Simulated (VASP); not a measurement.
Computed with r2SCAN meta-GGA, VASP's PBE PAW potentials (set 64) (plane waves; VASP).

VASP input:

### KPOINTS
```
kpoints
0
G
 4 3 6
0 0 0
```

**INCAR**
```
SYSTEM = Sb2Os
PREC = Accurate
ENCUT = 400
EDIFF = 1E-6
NELM = 100
ALGO = Normal
LREAL = .FALSE.
LASPH = .TRUE.
ISMEAR = 0
SIGMA = 0.05
METAGGA = R2SCAN
LMIXTAU = .TRUE.
LMAXMIX = 6
LWAVE = .FALSE.
LCHARG = .FALSE.
IBRION = 2
ISIF = 3
NSW = 60
EDIFFG = -0.02
```

POSCAR:
```
Sb2Os
1
    5.9511881515    -0.0000000000     0.0000000000
   -0.0000000000     6.6834681996     0.0000000000
    0.0000000000     0.0000000000     3.2129457882
Sb Os
4 2
Direct
  0.3185069447   0.8576961699   0.5000000000
  0.6814930553   0.1423038301   0.5000000000
  0.8185069447   0.6423038301   0.0000000000
  0.1814930553   0.3576961699   0.0000000000
  0.5000000000   0.5000000000   0.5000000000
  0.0000000000   0.0000000000   0.0000000000
```

POTCAR, in this order: Sb Os (PBE.64 set). Program: vasp_std.

Output

OSZICAR:
```
       N       E                     dE             d eps       ncg     rms          rms(c)
DAV:   1     0.259613181566E+02    0.25961E+02   -0.12423E+04  1072   0.117E+03
DAV:   2    -0.193448954595E+03   -0.21941E+03   -0.21090E+03  1244   0.294E+02
DAV:   3    -0.213245134792E+03   -0.19796E+02   -0.19437E+02  1390   0.904E+01
DAV:   4    -0.213817882905E+03   -0.57275E+00   -0.56867E+00  1394   0.153E+01
DAV:   5    -0.213830636357E+03   -0.12753E-01   -0.12748E-01  1372   0.221E+00    0.160E+01
DAV:   6    -0.211376009041E+03    0.24546E+01   -0.68395E-01  1584   0.598E+00    0.874E+00
DAV:   7    -0.206807551853E+03    0.45685E+01   -0.25157E+00  1182   0.873E+00    0.127E+00
DAV:   8    -0.209350747060E+03   -0.25432E+01   -0.24557E+00  1194   0.931E+00    0.260E+00
DAV:   9    -0.208642296159E+03    0.70845E+00   -0.96484E-01  1158   0.639E+00    0.758E-01
DAV:  10    -0.209258229180E+03   -0.61593E+00   -0.36214E-01  1158   0.356E+00    0.232E-01
DAV:  11    -0.209190693649E+03    0.67536E-01   -0.10645E-01  1240   0.220E+00    0.531E-01
DAV:  12    -0.209215653688E+03   -0.24960E-01   -0.90054E-03  1260   0.796E-01    0.379E-01
DAV:  13    -0.209213861959E+03    0.17917E-02   -0.18941E-04  1408   0.103E-01    0.390E-01
DAV:  14    -0.209240429463E+03   -0.26568E-01   -0.60874E-03  1304   0.577E-01    0.294E-01
DAV:  15    -0.209265719569E+03   -0.25290E-01   -0.28753E-02  1176   0.110E+00    0.108E-01
DAV:  16    -0.209266397385E+03   -0.67782E-03   -0.13404E-03  1298   0.274E-01    0.108E-01
DAV:  17    -0.209266531210E+03   -0.13382E-03   -0.89756E-05  1312   0.695E-02    0.862E-02
DAV:  18    -0.209266561076E+03   -0.29866E-04   -0.39274E-04  1660   0.128E-01    0.419E-02
DAV:  19    -0.209266480082E+03    0.80994E-04   -0.12434E-04  1588   0.743E-02    0.469E-02
DAV:  20    -0.209266539948E+03   -0.59867E-04   -0.19739E-05  1510   0.268E-02    0.539E-02
DAV:  21    -0.209266637100E+03   -0.97152E-04   -0.59984E-05  1224   0.619E-02    0.334E-02
DAV:  22    -0.209266657376E+03   -0.20276E-04   -0.49289E-05  1352   0.476E-02    0.224E-02
DAV:  23    -0.209266659813E+03   -0.24365E-05   -0.48135E-06  1056   0.148E-02    0.138E-02
DAV:  24    -0.209266658880E+03    0.93301E-06   -0.74536E-06  1480   0.174E-02
   1 F= -.20926666E+03 E0= -.20926666E+03  d E =-.209267E+03
       N       E                     dE             d eps       ncg     rms          rms(c)
DAV:   1    -0.209463044386E+03   -0.19638E+00   -0.60688E+00  1074   0.144E+01    0.428E+00
DAV:   2    -0.209266744590E+03    0.19630E+00   -0.15092E+00  1558   0.871E+00    0.955E-01
DAV:   3    -0.209234076831E+03    0.32668E-01   -0.23803E-01  1526   0.369E+00    0.107E+00
DAV:   4    -0.209222261532E+03    0.11815E-01   -0.51049E-02  1194   0.142E+00    0.105E-01
DAV:   5    -0.209226614377E+03   -0.43528E-02   -0.59705E-03  1230   0.510E-01    0.745E-02
DAV:   6    -0.209226661900E+03   -0.47523E-04   -0.12539E-03  1266   0.243E-01    0.601E-02
DAV:   7    -0.209227081555E+03   -0.41965E-03   -0.41549E-04  1212   0.146E-01    0.917E-03
DAV:   8    -0.209227106169E+03   -0.24615E-04   -0.66429E-05  1202   0.677E-02    0.935E-03
DAV:   9    -0.209227134181E+03   -0.28012E-04   -0.20098E-05  1236   0.370E-02    0.529E-03
DAV:  10    -0.209227136529E+03   -0.23476E-05   -0.49444E-06  1184   0.179E-02    0.894E-04
DAV:  11    -0.209227138237E+03   -0.17084E-05   -0.86851E-07   666   0.933E-03    0.955E-04
DAV:  12    -0.209227138490E+03   -0.25274E-06   -0.86548E-08   606   0.286E-03
   2 F= -.20922714E+03 E0= -.20922714E+03  d E =0.395204E-01
       N       E                     dE             d eps       ncg     rms          rms(c)
DAV:   1    -0.209381496540E+03   -0.15436E+00   -0.25980E+00  1068   0.959E+00    0.290E+00
DAV:   2    -0.209297930171E+03    0.83566E-01   -0.58459E-01  1524   0.538E+00    0.593E-01
DAV:   3    -0.209286070130E+03    0.11860E-01   -0.80395E-02  1482   0.225E+00    0.634E-01
DAV:   4    -0.209280730431E+03    0.53397E-02   -0.20633E-02  1196   0.877E-01    0.967E-02
DAV:   5    -0.209282874808E+03   -0.21444E-02   -0.25156E-03  1212   0.327E-01    0.709E-02
DAV:   6    -0.209282853403E+03    0.21405E-04   -0.44326E-04  1290   0.146E-01    0.512E-02
DAV:   7    -0.209283026786E+03   -0.17338E-03   -0.20025E-04  1212   0.101E-01    0.520E-03
DAV:   8    -0.209283058878E+03   -0.32092E-04   -0.38528E-05  1178   0.512E-02    0.610E-03
DAV:   9    -0.209283068386E+03   -0.95080E-05   -0.70978E-06  1230   0.217E-02    0.448E-03
DAV:  10    -0.209283068490E+03   -0.10366E-06   -0.16312E-06   702   0.104E-02
   3 F= -.20928307E+03 E0= -.20928307E+03  d E =-.164096E-01
       N       E                     dE             d eps       ncg     rms          rms(c)
DAV:   1    -0.209285535603E+03   -0.24672E-02   -0.10001E-01  1062   0.203E+00    0.150E-01
DAV:   2    -0.209284807409E+03    0.72819E-03   -0.27263E-03  1412   0.340E-01    0.813E-02
DAV:   3    -0.209284741592E+03    0.65817E-04   -0.62715E-04  1170   0.178E-01    0.298E-02
DAV:   4    -0.209284806369E+03   -0.64777E-04   -0.16131E-04  1348   0.788E-02    0.165E-02
DAV:   5    -0.209284805281E+03    0.10880E-05   -0.38175E-05  1226   0.497E-02    0.121E-02
DAV:   6    -0.209284814726E+03   -0.94450E-05   -0.83713E-06  1242   0.208E-02    0.163E-03
DAV:   7    -0.209284816041E+03   -0.13157E-05   -0.15262E-06   694   0.908E-03    0.848E-04
DAV:   8    -0.209284816209E+03   -0.16730E-06   -0.36355E-07   582   0.436E-03
   4 F= -.20928482E+03 E0= -.20928482E+03  d E =-.174772E-02
       N       E                     dE             d eps       ncg     rms          rms(c)
DAV:   1    -0.209284915991E+03   -0.99950E-04   -0.51996E-03  1062   0.464E-01    0.340E-02
DAV:   2    -0.209284879575E+03    0.36416E-04   -0.14218E-04  1412   0.775E-02    0.184E-02
DAV:   3    -0.209284877036E+03    0.25398E-05   -0.32100E-05  1182   0.402E-02    0.687E-03
DAV:   4    -0.209284880333E+03   -0.32973E-05   -0.80731E-06  1322   0.176E-02    0.378E-03
DAV:   5    -0.209284880107E+03    0.22538E-06   -0.17760E-06   704   0.112E-02
   5 F= -.20928488E+03 E0= -.20928488E+03  d E =-.181162E-02
```

### OUTCAR
```
------------------------ aborting loop because EDIFF is reached ----------------------------------------
  FORCE on cell =-STRESS in cart. coord.  units (eV):
  Direction    XX          YY          ZZ          XY          YZ          ZX
  --------------------------------------------------------------------------------------
  Total        0.0961383     -0.0896102      0.0057660      0.0000000      0.0000000      0.0000000
  in kB        1.1847412     -1.1042935      0.0710567      0.0000000      0.0000000      0.0000000
  external PRESSURE =       0.0505015 kB  Pullay stress =       0.0000000 kB
  volume of cell :      130.01
      direct lattice vectors                 reciprocal lattice vectors
     5.963164995  0.000000000  0.000000000     0.167696182  0.000000000  0.000000000
     0.000000000  6.724564786  0.000000000    -0.000000000  0.148708509  0.000000000
     0.000000000  0.000000000  3.242218596     0.000000000  0.000000000  0.308430777
 POSITION                                       TOTAL-FORCE (eV/Angst)
 -----------------------------------------------------------------------------------
      1.89667      5.77272      1.62111        -0.011450      0.008491      0.000000
      4.06649      0.95184      1.62111         0.011450     -0.008491     -0.000000
      4.87826      4.31412      0.00000        -0.011450     -0.008491      0.000000
      1.08491      2.41044      0.00000         0.011450      0.008491      0.000000
      2.98158      3.36228      1.62111         0.000000      0.000000     -0.000000
      0.00000      0.00000      0.00000         0.000000      0.000000     -0.000000
 -----------------------------------------------------------------------------------
    total drift:                                0.000000     -0.000000     -0.000000
  FREE ENERGIE OF THE ION-ELECTRON SYSTEM (eV)
  ---------------------------------------------------
  free  energy   TOTEN  =      -209.2848801075 eV

  energy  without entropy=     -209.2848801075  energy(sigma->0) =     -209.28488011

 reached required accuracy - stopping structural energy minimisation
```
(Selected blocks of OUTCAR.)

File CONTCAR:
```
Sb2Os
   1.00000000000000
     5.9631649946398859    0.0000000000000000    0.0000000000000000
     0.0000000000000000    6.7245647859938069    0.0000000000000000
     0.0000000000000000    0.0000000000000000    3.2422185956478602
  Sb              Os
     4     2
Direct
     0.3180648295311793    0.8584531099343379    0.5000000000000000
     0.6819351704688209    0.1415468900656621    0.5000000000000000
     0.8180648295311791    0.6415468900656621    0.0000000000000000
     0.1819351704688207    0.3584531099343379    0.0000000000000000
     0.5000000000000000    0.5000000000000000    0.5000000000000000
     0.0000000000000000    0.0000000000000000    0.0000000000000000
```

OUTCAR:
```
 val. band max:        8.1916020481   @ k =   0.0000   0.3333   0.1667

 cond. band min:       8.9608237138   @ k =   0.0000   0.0000   0.3333


 Fermi energy:         8.4138036777

 k-point     1 :       0.0000    0.0000    0.0000
  band No.  band energies     occupation
      1      -4.6710      2.00000
      2      -2.3766      2.00000
      3      -1.3124      2.00000
      4      -0.8788      2.00000
      5       1.6467      2.00000
      6       2.7884      2.00000
      7       3.9660      2.00000
      8       4.8724      2.00000
      9       5.0455      2.00000
     10       5.5642      2.00000
     11       5.8411      2.00000
     12       6.4758      2.00000
     13       6.5126      2.00000
     14       6.5576      2.00000
     15       7.1775      2.00000
     16       7.7533      2.00000
     17       7.8014      2.00000
     18       7.9461      2.00000
     19      10.5319      0.00000
     20      11.0437      0.00000
     21      12.0383      0.00000
     22      12.5320      0.00000

 k-point     2 :       0.2500    0.0000    0.0000
  band No.  band energies     occupation
      1      -4.3757      2.00000
      2      -2.4795      2.00000
      3      -1.6598      2.00000
      4      -1.3547      2.00000
      5       2.3803      2.00000
      6       3.0026      2.00000
      7       3.2062      2.00000
      8       4.8513      2.00000
      9       5.5164      2.00000
     10       5.6132      2.00000
     11       6.1443      2.00000
     12       6.4992      2.00000
     13       6.5264      2.00000
     14       6.6750      2.00000
     15       7.6491      2.00000
     16       7.6798      2.00000
     17       7.7258      2.00000
     18       7.7436      2.00000
     19      11.1218      0.00000
     20      11.1414      0.00000
     21      11.5629      0.00000
     22      12.4324      0.00000

 k-point     3 :       0.5000    0.0000    0.0000
  band No.  band energies     occupation
      1      -3.5265      2.00000
...
```

Unless said otherwise, spin-orbit coupling is left out, though it shifts the bands of the heavy elements here. The band edges are the extremes on the coarse 4×3×6 mesh of the relaxation only; the true ones can lie between its points, so the gap read from them is an upper bound for this level and can be clearly too wide.

The structure comes from a computed database's Sb2Os entry (Pnnm); how it stands against other phases isn't given here. This run relaxes it. Symmetry was kept, so distortions that lower it aren't found.
